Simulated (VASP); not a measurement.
# Cs2GeCl (P4/mmm) in VASP: reference runs

How does Cs2GeCl come out in PBE? The cell is run as given.

Program: VASP 6.6.1. These are calculated values, not measurements. Logs are shortened: lines on timing, memory, paths and dates and some standing lists are left out, and cuts for length are marked.

## 1. The structure

Symmetry: P4/mmm, No. 123, tetragonal system. The conventional cell has a = 5.278 Å, b = 5.278 Å, c = 4.996 Å, α = 90.00°, β = 90.00°, γ = 90.00°. Cs (site symmetry mmm) is surrounded by 4 Ge at 3.63 Å and 4 Cl at 3.63 Å and 4 Cs at 3.73 Å. Around Ge (site symmetry 4/mmm) lie 8 Cs at 3.63 Å and 4 Cl at 3.73 Å. Around Cl (site symmetry 4/mmm) lie 8 Cs at 3.63 Å and 4 Ge at 3.73 Å.

The cell was built by a generator and needn't be a form met in nature.

## 2. Single point, PBE

File INCAR:

```
SYSTEM = Cs2GeCl
  PREC = Accurate
  ENCUT = 520
  EDIFF = 1E-7
  ISMEAR = -1
  SIGMA = 0.05
  LREAL = .FALSE.
  LASPH = .TRUE.
  NELM = 100
  ALGO = Normal
  ISIF = 2
  LWAVE = .FALSE.
  LCHARG = .TRUE.
  GGA = PE
  LELF = .TRUE.
  LVHAR = .TRUE.
  NBANDS = 28
```

File KPOINTS:

```
Automatic mesh
0
G
  5 5 6
  0 0 0
```

File POSCAR:

```
Cs2GeCl
1.0
    5.2781000800      0.0000000000      0.0000000000
    0.0000000000      5.2781000800      0.0000000000
    0.0000000000      0.0000000000      4.9962220800
Cs Ge Cl
2 1 1
Direct
    0.0000000000      0.5000000000      0.5000000000
    0.5000000000      0.0000000000      0.5000000000
    0.5000000000      0.5000000000      0.0000000000
    0.0000000000      0.0000000000      0.0000000000
```

Potentials or basis: VASP PAW PBE potentials, release 64 (Cs_sv, Ge_d, Cl).

Run with:

```console
cat potpaw_PBE.64/Cs_sv/POTCAR potpaw_PBE.64/Ge_d/POTCAR potpaw_PBE.64/Cl/POTCAR > POTCAR
mpirun -np 1 vasp_std > vasp.out
```

OUTCAR:

```text
SYSTEM = Cs2GeCl
   PREC = Accurate
   ENCUT = 520
   EDIFF = 1E-7
   ISMEAR = -1
   LREAL = .FALSE.
   LASPH = .TRUE.
   NELM = 100
   ISIF = 2
   GGA = PE

 ion  position               nearest neighbor table
   1  0.000  0.500  0.500-
   2  0.500  0.000  0.500-
   3  0.500  0.500  0.000-
   4  0.000  0.000  0.000-

  LATTYP: Found a simple tetragonal cell.
 ALAT       =     5.2781000800
 C/A-ratio  =     0.9465947982

  Lattice vectors:

 A1 = (   5.2781000800,   0.0000000000,   0.0000000000)
 A2 = (   0.0000000000,   5.2781000800,   0.0000000000)
 A3 = (   0.0000000000,   0.0000000000,   4.9962220800)

Analysis of symmetry for initial positions (statically):
=====================================================================
 Subroutine PRICEL returns:
 Original cell was already a primitive cell.

 Routine SETGRP: Setting up the symmetry group for a
 simple tetragonal supercell.

 Subroutine GETGRP returns: Found 16 space group operations
 (whereof 16 operations were pure point group operations)
 out of a pool of 16 trial point group operations.

The static configuration has the point symmetry D_4h.

Analysis of symmetry for dynamics (positions and initial velocities):
=====================================================================
 Subroutine PRICEL returns:
 Original cell was already a primitive cell.

 Routine SETGRP: Setting up the symmetry group for a
 simple tetragonal supercell.

 Subroutine GETGRP returns: Found 16 space group operations
 (whereof 16 operations were pure point group operations)
 out of a pool of 16 trial point group operations.

The dynamic configuration has the point symmetry D_4h.

 Subroutine INISYM returns: Found 16 space group operations
 (whereof 16 operations are pure point group operations),
 and found     1 'primitive' translations

----------------------------------------------------------------------------------------

                                     Primitive cell

  volume of cell :     139.1865

  direct lattice vectors                    reciprocal lattice vectors
     5.278100080  0.000000000  0.000000000     0.189462114  0.000000000  0.000000000
     0.000000000  5.278100080  0.000000000     0.000000000  0.189462114  0.000000000
     0.000000000  0.000000000  4.996222080     0.000000000  0.000000000  0.200151231

  length of vectors
     5.278100080  5.278100080  4.996222080     0.189462114  0.189462114  0.200151231

  position of ions in fractional coordinates (direct lattice)
     0.000000000  0.500000000  0.500000000
     0.500000000  0.000000000  0.500000000
     0.500000000  0.500000000  0.000000000
     0.000000000  0.000000000  0.000000000

  ion indices of the primitive-cell ions
   primitive index   ion index
                 1           1
                 2           2
                 3           3
                 4           4

----------------------------------------------------------------------------------------

 KPOINTS: Automatic mesh

Automatic generation of k-mesh.
 Grid dimensions read from file:
 generate k-points for:    5    5    6

 Generating k-lattice:

  Cartesian coordinates                     Fractional coordinates (reciprocal lattice)
     0.037892423  0.000000000  0.000000000     0.200000000  0.000000000  0.000000000
     0.000000000  0.037892423  0.000000000     0.000000000  0.200000000  0.000000000
     0.000000000  0.000000000  0.033358539     0.000000000  0.000000000  0.166666667

  Length of vectors
     0.037892423  0.037892423  0.033358539

  Shift w.r.t. Gamma in fractional coordinates (k-lattice)
     0.000000000  0.000000000  0.000000000

 Subroutine IBZKPT returns following result:
 ===========================================

 Found     24 irreducible k-points:

 Following reciprocal coordinates:
            Coordinates               Weight
  0.000000  0.000000  0.000000      1.000000
  0.200000  0.000000  0.000000      4.000000
  0.400000  0.000000  0.000000      4.000000
  0.200000  0.200000  0.000000      4.000000
  0.400000  0.200000  0.000000      8.000000
  0.400000  0.400000  0.000000      4.000000
[... 16 lines left out ...]
  0.400000  0.200000  0.500000      8.000000
  0.400000  0.400000  0.500000      4.000000
   k-points           NKPTS =     24   k-points in BZ     NKDIM =     24   number of bands    NBANDS=     28
   number of dos      NEDOS =    301   number of ions     NIONS =      4
   total plane-waves  NPLWV =  64000
   dimension x,y,z NGX =    40 NGY =   40 NGZ =   40
   dimension x,y,z NGXF=    80 NGYF=   80 NGZF=   80
   ions per type =               2   1   1
   NGX,Y,Z   is equivalent  to a cutoff of  12.60, 12.60, 13.31 a.u.
   NGXF,Y,Z  is equivalent  to a cutoff of  25.20, 25.20, 26.62 a.u.
 SYSTEM =  Cs2GeCl
   PREC   = accura    normal or accurate (medium, high low for compatibility)
   ISTART =      0    job   : 0-new  1-cont  2-samecut
   ICHARG =      2    charge: 1-file 2-atom 10-const
   ISPIN  =      1    spin polarized calculation?
   LNONCOLLINEAR =      F non collinear calculations
   LSORBIT =      F    spin-orbit coupling
   LASPH  =      T    aspherical Exc in radial PAW
   ENCUT  =  520.0 eV  38.22 Ry    6.18 a.u.   9.81  9.81  9.29*2*pi/ulx,y,z
   NELM   =    100;   NELMIN=  2; NELMDL= -5     # of ELM steps
   EDIFF  = 0.1E-06   stopping-criterion for ELM
   LREAL  =      F    real-space projection
   EDIFFG = 0.1E-05   stopping-criterion for IOM
   NSW    =      0    number of steps for IOM
   IBRION =     -1    ionic relax: 0-MD 1-quasi-New 2-CG
   NFREE  =      0    steps in history (QN), initial steepest desc. (CG)
   ISIF   =      2    stress and relaxation
   ISYM   =      2    0-nonsym 1-usesym 2-fastsym
   POTIM  = 0.5000    time-step for ionic-motion
   TEBEG  =    0.0;   TEEND  =   0.0 temperature during run
   PSTRESS=    0.0 pullay stress
   NELECT =      39.0000    total number of electrons
   NUPDOWN=      -1.0000    fix difference up-down
   EMIN   =  10.00;   EMAX   =-10.00  energy-range for DOS
   EFERMI =   0.00;   METHOD = LEGACY
   ISMEAR =    -1;   SIGMA  =   0.05  broadening in eV -4-tet -1-fermi 0-gaus
   EFERMI_NEDOS =   21; number of points for ismear=-14 and -15
   IALGO  =     38    algorithm
   IMIX   =      4    mixing-type and parameters
     AMIX     =   0.40;   BMIX     =  1.00
     AMIX_MAG =   1.60;   BMIX_MAG =  1.00
  volume/ion in A,a.u.               =      34.80       234.82
  Fermi-wavevector in a.u.,A,eV,Ry     =   1.071266  2.024399 15.614197  1.147611
  Thomas-Fermi vector in A             =   2.207001
   LORBIT       =      0    0 simple, 1 ext, 2 COOP (PROOUT), +10 PAW based schemes
   GGA     = PE    functional components
   LHFCALC =     F    Hartree Fock is set to
   AEXX    =    0.0000 exact exchange contribution
   IVDW    =     0    specifies the selected vdW correction
   LEPSILON=     F    determine dielectric tensor
   LRPA    =     F    only Hartree local field effects (RPA)
 non-spin polarized calculation
  energy-cutoff  :      520.00
  volume of cell :      139.19
 maximum number of plane-waves:      3764
 NGX is ok and might be reduce to    40
   NGX = 19   NGY = 19   NGZ = 19

 number of electron      38.9999989 magnetization

 Free energy of the ion-electron system (eV)
  ---------------------------------------------------
  ext. energy  EPLUGINS =         0.00000000
  ---------------------------------------------------
  free energy    TOTEN  =        -9.36664185 eV

  energy without entropy =       -9.32997503  energy(sigma->0) =       -9.34830844

 E-fermi :   3.1241     XC(G=0):  -8.6675

 val. band max:        3.1221310851   @ k =   0.4000   0.0000   0.3333
 cond. band min:       3.1265489353   @ k =   0.2000   0.2000   0.3333
 fundamental gap:      0.0044178503
 Fermi energy:         3.1240550588

 k-point     1 :       0.0000    0.0000    0.0000
  band No.  band energies     occupation
      1     -21.4524      2.00000
      2     -21.4483      2.00000
      3     -21.3268      2.00000
      4     -21.3268      2.00000
      5     -21.2805      2.00000
      6     -19.5903      2.00000
[... 20 lines left out ...]
     27       6.2636      0.00000
     28       7.0162      0.00000

 k-point     2 :       0.2000    0.0000    0.0000
  band No.  band energies     occupation
      1     -21.4523      2.00000
      2     -21.4483      2.00000
      3     -21.3268      2.00000
      4     -21.3268      2.00000
      5     -21.2805      2.00000
      6     -19.5529      2.00000
[... 20 lines left out ...]
     27       7.0021      0.00000
     28       7.8451      0.00000

 k-point     3 :       0.4000    0.0000    0.0000
  band No.  band energies     occupation
      1     -21.4521      2.00000
      2     -21.4484      2.00000
      3     -21.3268      2.00000
      4     -21.3268      2.00000
      5     -21.2804      2.00000
      6     -19.4545      2.00000
[... 20 lines left out ...]
     27       7.9197      0.00000
     28       8.2065      0.00000

 k-point     4 :       0.2000    0.2000    0.0000
  band No.  band energies     occupation
      1     -21.4522      2.00000
      2     -21.4484      2.00000
      3     -21.3268      2.00000
      4     -21.3268      2.00000
      5     -21.2805      2.00000
      6     -19.5217      2.00000
[... 578 lines left out ...]
     27       8.6978      0.00000
     28       9.1224      0.00000

 k-point    23 :       0.4000    0.2000    0.5000
  band No.  band energies     occupation
      1     -21.4518      2.00000
      2     -21.4484      2.00000
      3     -21.3277      2.00000
      4     -21.3272      2.00000
      5     -21.2800      2.00000
      6     -19.4292      2.00000
[... 20 lines left out ...]
     27       8.4413      0.00000
     28       8.9856      0.00000

 k-point    24 :       0.4000    0.4000    0.5000
  band No.  band energies     occupation
      1     -21.4518      2.00000
      2     -21.4484      2.00000
      3     -21.3277      2.00000
      4     -21.3277      2.00000
      5     -21.2800      2.00000
      6     -19.3956      2.00000
[... 20 lines left out ...]
     27       8.5297      0.00000
     28       8.9989      0.00000

------------------------ aborting loop because EDIFF is reached ----------------------------------------

  FORCE on cell =-STRESS in cart. coord.  units (eV):
  Direction    XX          YY          ZZ          XY          YZ          ZX
  --------------------------------------------------------------------------------------
  -------------------------------------------------------------------------------------
  Total        2.8919809      2.8919809     -0.5920165      0.0000000      0.0000000      0.0000000
  in kB       33.2896342     33.2896342     -6.8147103      0.0000000      0.0000000      0.0000000
  external PRESSURE =      19.9215194 kB  Pullay stress =       0.0000000 kB

 VOLUME and BASIS-vectors are now :
 -----------------------------------------------------------------------------
  energy-cutoff  :      520.00
  volume of cell :      139.19
      direct lattice vectors                 reciprocal lattice vectors
     5.278100080  0.000000000  0.000000000     0.189462114  0.000000000  0.000000000
     0.000000000  5.278100080  0.000000000     0.000000000  0.189462114  0.000000000
     0.000000000  0.000000000  4.996222080     0.000000000  0.000000000  0.200151231

 POSITION                                       TOTAL-FORCE (eV/Angst)
 -----------------------------------------------------------------------------------
      0.00000      2.63905      2.49811         0.000000      0.000000      0.000000
      2.63905      0.00000      2.49811         0.000000      0.000000      0.000000
      2.63905      2.63905      0.00000         0.000000      0.000000      0.000000
      0.00000      0.00000      0.00000         0.000000      0.000000      0.000000
 -----------------------------------------------------------------------------------
    total drift:                               -0.000000     -0.000000     -0.000000

  FREE ENERGIE OF THE ION-ELECTRON SYSTEM (eV)
  ---------------------------------------------------
  free  energy   TOTEN  =        -9.3666418488 eV

  energy  without entropy=       -9.3299750336  energy(sigma->0) =       -9.34830844
```

Run time: 1.7 min. Hardware: 1 thread of Intel Xeon Platinum 8375C at 2.90GHz (Ice Lake), shared host; peak memory 0.29 GiB.

What came out:

```
Free energy            : -9.3666 eV
Pressure               : 2.0 GPa
Band gap on the k mesh : none (metal or under the smearing width)
```

Stress tensor (GPa, compression positive):
```
 3.33  0.00  0.00
 0.00  3.33  0.00
 0.00  0.00 -0.68
```

Caveat: an odd number of electrons without spin polarisation forces a metal; a magnetic or distorted state may lie lower. The run has no spin-orbit coupling, so splittings on Cs are missing.
